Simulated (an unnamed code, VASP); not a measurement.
## Cross-check of PtS2 between VASP and the unnamed code

Aim: how closely do two programs agree when they are given the same cell, functional and k mesh? The cell is taken from a series of runs on this material, whose earlier steps may have relaxed, scaled, displaced or heated it; both programs get it as it stands.

Program: the unnamed code. Level of theory: plane waves, with VASP 6.6.1 beside it; PBE, spin-orbit coupling. Results are calculated unless marked as measured.

**1. The structure**

The cell holds 6 atoms: 2 Pt and 4 S. Its edges and angles: a = 3.542 Å, b = 3.542 Å, c = 40.100 Å, α = 90.0°, β = 90.0°, γ = 120.0°. Vacuum lies along c.

**2. The unnamed code: single point, PBE, spin-orbit coupling**

The unnamed code runs on its PAW fully relativistic soft_1 files.

With cell and atoms fixed, the geometry can't cause a difference; cores, projectors, grids and the points listed under the comparison can.

File input.yaml:

```yaml
crystal:
  lattice:
    - [3.5417747364, 0.0, 0.0]
    - [-1.7708873682, 3.0672668962, 0.0]
    - [0.0, 0.0, 40.1]
  atoms:
    - { symbol: Pt, position: [0.0, 0.0, 0.4256054526] }
    - { symbol: S, position: [0.3333333333, 0.6666666667, 0.4564877211] }
    - { symbol: S, position: [0.6666666667, 0.3333333333, 0.3946375626] }
    - { symbol: Pt, position: [0.6666666667, 0.3333333333, 0.5743945474] }
    - { symbol: S, position: [0.0, 0.0, 0.6053624374] }
    - { symbol: S, position: [0.3333333333, 0.6666666667, 0.5435122789] }
  periodic: [true, true, false]
kpoints:
  mp_grid: { grid: [6, 6, 1] }
  band_path:
    path:
      - [0.0, 0.0, 0.0]
      - [0.5, 0.0, 0.0]
      - [0.3333333333, 0.3333333333, 0.0]
      - [0.1, 0.1, 0.0]
      - [0.25, 0.0, 0.0]
      - [0.2, 0.0, 0.0]
    npoints: 1
hamiltonian:
  xc: pbe
  pseudopotentials: { kind: paw_fr, paw: { folder: soft_1 } }
scf:
  occupations: { method: fixed }
  n_extra_bands: 12
magnetization:
  noncollinear: true
  spin_orbit: true
output:
  eigenvalues: true
  forces: true
  stress: true
```

The run is started by

```console
dft run input.yaml --threads 4 --pin off --max-ram 17510MiB --backend cpu --events-out ev --progress --plain --runs-dir out
```

Numbers of over 12 decimals in the logs are rounded to 6 here.

Log:

```text
scf.n_extra_bands = 12 over 60 filled bands (N_el = 60.0): the run solves 72 bands
Engine: dft, aarch64-unknown-linux-gnu
Pseudopotentials: kind: paw_fr
Pseudopotential: Pt, paw, valence charge 18, recommended cutoff 420 eV (normal), soft_1/Pt.paw
Pseudopotential: S, paw, valence charge 6, recommended cutoff 420 eV (normal), soft_1/S.paw
Functional definition: PBE
  parameter kappa = 0.804
  parameter beta = 0.066725
  exchange = pbe_x(kappa = kappa, mu = beta*pi^2/3)
  correlation = pbe_c(beta = beta)
non-collinear run that drives no moment, with spin-orbit: no starting moment large enough to seed its density (crystal.atoms[].spin), no starting occupations that ask for one, no magnetisation constraint and no magnetic field, so the semilocal B_xc is pinned to zero
Crystal: 6 atoms, lattice volume = 435.629 Å³
Basis set: ecut = 420 eV, 8445 PW (Γ), exchange–correlation on 48×48×540 points (8 copies of the dense FFT grid, shifted against one another)
Bands: 72, of which v1, the nominal top of the filled ones, is band 60 counted from 1 (59 counted from 0)
Symmetry: 12 space group operations + 12 with time reversal
Magnetic group: BNS 164.86 (UNI 1316), of the structure as read, at distance tolerance 7.6e-5 Å
k-points: 7 of 36
Projection manifold: j_resolved (fully-relativistic pseudo-atomic orbitals)
Non-local potential: Pt, projectors of the file, resolved by j, l = 0: 3, l = 1: 4, l = 2: 4, l = 3: 2
Non-local potential: S, projectors of the file, resolved by j, l = 0: 2, l = 1: 4, l = 2: 2
PAW form: soft (Blöchl's): semilocal exchange-correlation on the pseudo side does not see the compensation charge
PAW one-centre angular grid: Pt, 590 points (default); XC on 64 Gauss nodes
PAW one-centre angular grid: S, 110 points (default); XC on 64 Gauss nodes
Initial density: superposition of atomic densities (neutral atoms: chi_scale 0, normalization atom)
Initial wavefunctions: pseudopotential atomic-orbital guess
Functional: x = pbe(κ = 0.804, μ = 0.219515), c = pbe(β = 0.066725)
SCF iter   1: F=—  HF=-28732.176872 eV  |F-HF|=—  |Δ(HF+E_count)|=         —  Δρ=5.27e-2  dr2=1.53e1  dr2_m=0.00e0 (ungated)  ethr=3.10e-3  |M|=0.00e0 ∫|m|=0.00e0 μB  |m|>n=0.0e0 m-floor=0.0e0 τ_xc=0.0e0  β_m=0.30  ⟨swp⟩=7.6  Hψ=1523  notcnv=0  defer=42
preconditioner: auto → Resta (q_TF=auto, 1.961 Å⁻¹)  ε∞=2.8  [insulator: Δε(μ)=1.706 eV  Ē_g=8.789 eV  n_scr=24 (ndim 8)  ℏωp=11.8 eV  f_vac=0.699  ε∞_Penn≈2.8  vacuum switching on, ρ_ref=5.6e-3 e/Å³]
spin=Noncollinear: Resta preconditioning applied to the charge; magnetization (m_x, m_y, m_z) channels mix plain (no charge-response kernel on spin).
SCF iter   2: F=—  HF=-28729.298212 eV  |F-HF|=—  |Δ(HF+E_count)|=    2.88e0  Δρ=1.81e-2  dr2=5.08e-1  dr2_m=0.00e0 (ungated)  ethr=3.10e-3  |M|=0.00e0 ∫|m|=0.00e0 μB  |m|>n=0.0e0 m-floor=0.0e0 τ_xc=0.0e0  β_m=0.31  ⟨swp⟩=5.1  Hψ=819  notcnv=0  defer=40
SCF iter   3: F=—  HF=-28729.258244 eV  |F-HF|=—  |Δ(HF+E_count)|=   4.00e-2  Δρ=1.21e-2  dr2=2.44e-1  dr2_m=0.00e0 (ungated)  ethr=8.47e-4  |M|=0.00e0 ∫|m|=0.00e0 μB  |m|>n=0.0e0 m-floor=0.0e0 τ_xc=0.0e0  β_m=0.66  ⟨swp⟩=1.4  Hψ=308  notcnv=0  defer=44
SCF iter   4: F=—  HF=-28729.239784 eV  |F-HF|=—  |Δ(HF+E_count)|=   1.85e-2  Δρ=1.32e-3  dr2=1.14e-2  dr2_m=0.00e0 (ungated)  ethr=4.06e-4  |M|=0.00e0 ∫|m|=0.00e0 μB  |m|>n=0.0e0 m-floor=0.0e0 τ_xc=0.0e0  β_m=0.75  ⟨swp⟩=3.4  Hψ=504  notcnv=0  defer=56
SCF iter   5: F=—  HF=-28729.237782 eV  |F-HF|=—  |Δ(HF+E_count)|=   2.00e-3  Δρ=4.62e-4  dr2=1.12e-3  dr2_m=0.00e0 (ungated)  ethr=1.90e-5  |M|=0.00e0 ∫|m|=0.00e0 μB  |m|>n=0.0e0 m-floor=0.0e0 τ_xc=0.0e0  β_m=0.87  ⟨swp⟩=3.6  Hψ=643  notcnv=0  defer=56
SCF iter   6: F=—  HF=-28729.238060 eV  |F-HF|=—  |Δ(HF+E_count)|=   2.78e-4  Δρ=2.25e-4  dr2=9.45e-4  dr2_m=0.00e0 (ungated)  ethr=1.87e-6  |M|=0.00e0 ∫|m|=0.00e0 μB  |m|>n=0.0e0 m-floor=0.0e0 τ_xc=0.0e0  β_m=0.75  ⟨swp⟩=3.6  Hψ=595  notcnv=0  defer=56
SCF iter   7: F=—  HF=-28729.237978 eV  |F-HF|=—  |Δ(HF+E_count)|=   8.22e-5  Δρ=1.38e-4  dr2=2.17e-4  dr2_m=0.00e0 (ungated)  ethr=1.58e-6  |M|=0.00e0 ∫|m|=0.00e0 μB  |m|>n=0.0e0 m-floor=0.0e0 τ_xc=0.0e0  β_m=0.72  ⟨swp⟩=2.1  Hψ=303  notcnv=0  defer=56
SCF iter   8: F=—  HF=-28729.237957 eV  |F-HF|=—  |Δ(HF+E_count)|=   2.14e-5  Δρ=3.51e-5  dr2=2.59e-5  dr2_m=0.00e0 (ungated)  ethr=3.61e-7  |M|=0.00e0 ∫|m|=0.00e0 μB  |m|>n=0.0e0 m-floor=0.0e0 τ_xc=0.0e0  β_m=0.71  ⟨swp⟩=3.0  Hψ=415  notcnv=0  defer=56
SCF iter   9: F=—  HF=-28729.238066 eV  |F-HF|=—  |Δ(HF+E_count)|=   1.09e-4  Δρ=1.21e-5  dr2=9.54e-7  dr2_m=0.00e0 (ungated)  ethr=4.32e-8  |M|=0.00e0 ∫|m|=0.00e0 μB  |m|>n=0.0e0 m-floor=0.0e0 τ_xc=0.0e0  β_m=0.70  ⟨swp⟩=3.4  Hψ=528  notcnv=0  defer=56
SCF iter  10: F=—  HF=-28729.238066 eV  |F-HF|=—  |Δ(HF+E_count)|=   1.58e-7  Δρ=5.12e-6  dr2=1.12e-7  dr2_m=0.00e0 (ungated)  ethr=1.59e-9  |M|=0.00e0 ∫|m|=0.00e0 μB  |m|>n=0.0e0 m-floor=0.0e0 τ_xc=0.0e0  β_m=0.80  ⟨swp⟩=3.4  Hψ=583  notcnv=0  defer=56
SCF iter  11: F=—  HF=-28729.238066 eV  |F-HF|=—  |Δ(HF+E_count)|=   4.24e-8  Δρ=3.86e-6  dr2=1.17e-7  dr2_m=0.00e0 (ungated)  ethr=1.67e-10  |M|=0.00e0 ∫|m|=0.00e0 μB  |m|>n=0.0e0 m-floor=0.0e0 τ_xc=0.0e0  β_m=0.61  ⟨swp⟩=32.4  Hψ=2176  notcnv=0
SCF iter  12: F=-28729.238066 eV  HF=-28729.238066 eV  |F-HF|=9.82e-11  |Δ(HF+E_count)|=   1.89e-8  Δρ=5.78e-7  dr2=2.50e-9  dr2_m=0.00e0 (ungated)  ethr=1.67e-10  |M|=0.00e0 ∫|m|=0.00e0 μB  |m|>n=0.0e0 m-floor=0.0e0 τ_xc=0.0e0  ⟨swp⟩=3.9  Hψ=1026  notcnv=0
SCF 1 converged in 12 iterations: F = -28729.238066 eV  dr2 = 2.50e-9
  greatest PAW one-centre occupation: 1.000 electrons in one spin orbital (limit 2), on the Pt atom at site 3 (counted from 0), in its partial waves of l = 0
NSCF: frozen V_eff on 6 k-points
SCF converged after 12 iterations
Magnetization: |M| = 0.0000 μB,  M = (+0.0000, +0.0000, +0.0000) μB
Absolute magnetization: 0.0000 μB (∫|m|)
  site 0: m = (+0.0000, +0.0000, +0.0000) μB, |m| = 0.0000 μB  (R = 0.99 Å)
  site 1: m = (+0.0000, +0.0000, +0.0000) μB, |m| = 0.0000 μB  (R = 0.99 Å)
  site 2: m = (+0.0000, +0.0000, +0.0000) μB, |m| = 0.0000 μB  (R = 0.99 Å)
  site 3: m = (+0.0000, +0.0000, +0.0000) μB, |m| = 0.0000 μB  (R = 0.99 Å)
  site 4: m = (+0.0000, +0.0000, +0.0000) μB, |m| = 0.0000 μB  (R = 0.99 Å)
  site 5: m = (+0.0000, +0.0000, +0.0000) μB, |m| = 0.0000 μB  (R = 0.99 Å)
Free energy (F): -28729.238066 eV
Harris-Foulkes:  -28729.238066 eV  (|F-HF|=9.82e-11)
Internal energy: -28729.238066 eV  (E = F + TS)
E sigma→0 (E₀):  -28729.238066 eV
Fermi energy:    -6.019392 eV
--- Per-component energies (eV) ---
  E_band       = -1630.065766
  E_kinetic    = 1581.514070
  E_local      = -199872.798942  (includes V_loc(G=0)·N_el)
  E_nonlocal   = 561.642161
  E_hartree    = 98818.970727
  E_xc         = -808.357550
  E_vxc        = -858.541919  (∫ρ·V_xc dr)
  E_paw        = -21466.059492  (= ΣΔE_a)
  E_vpaw       = -679.829619  (= ΣTr[D̂ρ^β])
  E_aug_tail   = 0.001773  (compensation charges beyond the density's cutoff)
  E_ewald      = 92455.849188
  E_smearing   = -0.000000  (= −TS)
  E_closure    = 0.000000  (closes the sum)
  Σ components = -28729.238066   (vs F -28729.238066, Δ=0.00e0)
--- Forces (eV/Å), atoms counted from 1 ---
  atom   1  Pt     0.00000000    -0.00000000    -0.06355378
  atom   2  S     -0.00000000    -0.00000000    -0.00302285
  atom   3  S      0.00000000     0.00000000    -0.09942389
  atom   4  Pt     0.00000000     0.00000000     0.06355378
  atom   5  S      0.00000000    -0.00000000     0.09942389
  atom   6  S      0.00000000     0.00000000     0.00302285
  max |Σ_I F_I| component: 2.73e-17 eV/Å
--- 2D stress c σ (N/m, compression-positive) ---
        2.927600       0.000000       0.000000
        0.000000       2.927600       0.000000
        0.000000       0.000000       0.000000
  P = ½ c Tr σ = 2.9276 N/m
--- Band table (eV; the first three rows and the last of 7) ---
  k-point 0: bands = [... 56 lower, -6.5166, -6.5166, -6.4945, -6.4945, -3.2761, -3.2761, -3.1951, -3.1951, ... 8 higher]
  k-point 1: bands = [... 56 lower, -6.3506, -6.3506, -6.0194, -6.0194, -4.3475, -4.3475, -4.1860, -4.1860, ... 8 higher]
  k-point 2: bands = [... 56 lower, -6.8132, -6.8132, -6.5420, -6.5420, -4.2858, -4.2858, -3.9387, -3.9387, ... 8 higher]
  k-point 6: bands = [... 56 lower, -6.9479, -6.9479, -6.8217, -6.8217, -4.2691, -4.2691, -4.2094, -4.2094, ... 8 higher]
```

Elapsed: 24 s, on 4 threads of Arm Neoverse V2, shared host; peak memory 1.9 GiB.

**3. VASP: single point, PBE, spin-orbit coupling**

The same cell, functional and mesh now go to VASP, with its own data sets.

Lines of VASP's logs that name or quote its potential files are left out.

File INCAR:

```
SYSTEM = PtS2
PREC = Accurate
ENCUT = 400
EDIFF = 1E-06
NELM = 200
ISMEAR = 0
SIGMA = 0.01
LREAL = .FALSE.
ALGO = Normal
GGA = PE
LNONCOLLINEAR = .TRUE.
MAGMOM = 0 0 0 0 0 0 0 0 0 0 0 0 0 0 0 0 0 0
NBANDS = 56
GGA_COMPAT = .FALSE.
LASPH = .TRUE.
LSORBIT = .TRUE.
LMAXMIX = 4
LORBIT = 11
LWAVE = .FALSE.
LCHARG = .FALSE.
ISIF = 2
LDIPOL = .TRUE.
IDIPOL = 3
DIPOL = 0.5 0.5 0.5
LVHAR = .TRUE.
EFERMI = MIDGAP
NELMDL = -8
KPAR = 2
```

File POSCAR:

```
PtS2
1.0
    3.5417747364      0.0000000000      0.0000000000
   -1.7708873682      3.0672668962      0.0000000000
    0.0000000000      0.0000000000     40.1000000000
Pt S
2 4
Direct
    0.0000000001      0.0000000000      0.4256054526
    0.6666666667      0.3333333334      0.5743945474
    0.3333333334      0.6666666667      0.4564877211
    0.6666666667      0.3333333334      0.3946375626
    0.0000000001      0.0000000000      0.6053624374
    0.3333333334      0.6666666667      0.5435122789
```

File KPOINTS:

```
Automatic mesh
0
Gamma
6 6 1
0 0 0
```

Potentials, in the order of the species: Pt and S (PBE family, release 64).

The run is started by

```console
mpirun -np 2 vasp_ncl
```

Log:

```text
[banner, memory and clock lines left out]
running    2 mpi-ranks, on    1 nodes
 distrk:  each k-point on    1 cores,    2 groups
 distr:  one band on    1 cores,    1 groups

 POSCAR found type information on POSCAR PtS
 POSCAR found :  2 types and       6 ions
 LDA part: xc-table for (Slater+PW92), standard interpolation
 POSCAR, INCAR and KPOINTS ok, starting setup
 FFT: planning ... GRIDC
 FFT: planning ... GRID_SOFT
 FFT: planning ... GRID
 WAVECAR not read
 entering main loop
       N       E                     dE             d eps       ncg     rms          rms(c)
DAV:   1     0.339576401996E+03    0.33958E+03   -0.13633E+04   832   0.967E+02
DAV:   2     0.130513254455E+02   -0.32653E+03   -0.31298E+03  1104   0.215E+02
DAV:   3    -0.329987991949E+02   -0.46050E+02   -0.45306E+02   952   0.883E+01
DAV:   4    -0.344315167508E+02   -0.14327E+01   -0.14091E+01  1000   0.176E+01
DAV:   5    -0.344749308608E+02   -0.43414E-01   -0.43324E-01  1000   0.298E+00
DAV:   6    -0.344761789520E+02   -0.12481E-02   -0.12470E-02  1032   0.549E-01
DAV:   7    -0.344762289066E+02   -0.49955E-04   -0.49953E-04  1008   0.992E-02
DAV:   8    -0.344762310326E+02   -0.21261E-05   -0.21258E-05   936   0.197E-02    0.276E+01
DAV:   9    -0.320966323620E+02    0.23796E+01   -0.15017E+01   832   0.319E+01    0.183E+01
DAV:  10    -0.317293409388E+02    0.36729E+00   -0.35366E+00   832   0.168E+01    0.820E+00
DAV:  11    -0.316879132023E+02    0.41428E-01   -0.30437E-01   864   0.285E+00    0.287E+00
DAV:  12    -0.316372142816E+02    0.50699E-01   -0.10216E-01   848   0.303E+00    0.695E-01
DAV:  13    -0.316387001278E+02   -0.14858E-02   -0.25049E-02   912   0.844E-01    0.411E-01
DAV:  14    -0.316386637025E+02    0.36425E-04   -0.51141E-04   928   0.139E-01    0.325E-01
DAV:  15    -0.316386852617E+02   -0.21559E-04   -0.39104E-04   920   0.101E-01    0.126E-01
DAV:  16    -0.316386912773E+02   -0.60156E-05   -0.55407E-05   976   0.500E-02    0.533E-02
DAV:  17    -0.316386963321E+02   -0.50548E-05   -0.66423E-06   920   0.145E-02    0.258E-02
DAV:  18    -0.316387015356E+02   -0.52035E-05   -0.17062E-06   688   0.899E-03    0.613E-03
DAV:  19    -0.316387031235E+02   -0.15879E-05   -0.28948E-07   520   0.346E-03    0.533E-03
DAV:  20    -0.316387041799E+02   -0.10565E-05   -0.15454E-07   488   0.220E-03    0.378E-03
DAV:  21    -0.316387057564E+02   -0.15765E-05   -0.10039E-07   496   0.180E-03    0.916E-04
DAV:  22    -0.316387068910E+02   -0.11346E-05   -0.35761E-08   504   0.937E-04    0.236E-04
DAV:  23    -0.316387073933E+02   -0.50229E-06   -0.12712E-08   480   0.542E-04
   1 F= -.31638707E+02 E0= -.31638707E+02  d E =0.000000E+00  mag=     0.0000    -0.0000     0.0000
```

Hardware: 2 MPI ranks of Intel Xeon Platinum 8259CL at 2.50GHz (Skylake/Cascade Lake), shared host.

[end of part 1 of 2]

[Lines on the potential files, build, host, timing and source positions are cut from VASP's logs without a mark.]

[Logs are printed without paths, hosts, clocks, repeated set-up lines and the standing remarks that a program may print on its own settings, such as how far it seeks lower states.]

[Hosts, paths, dates, database ids (printed as entryN), source tags and the programs' standing remarks are cut or masked in the printed files.]

[VASP runs that did not converge can be left out without a line of their own.]
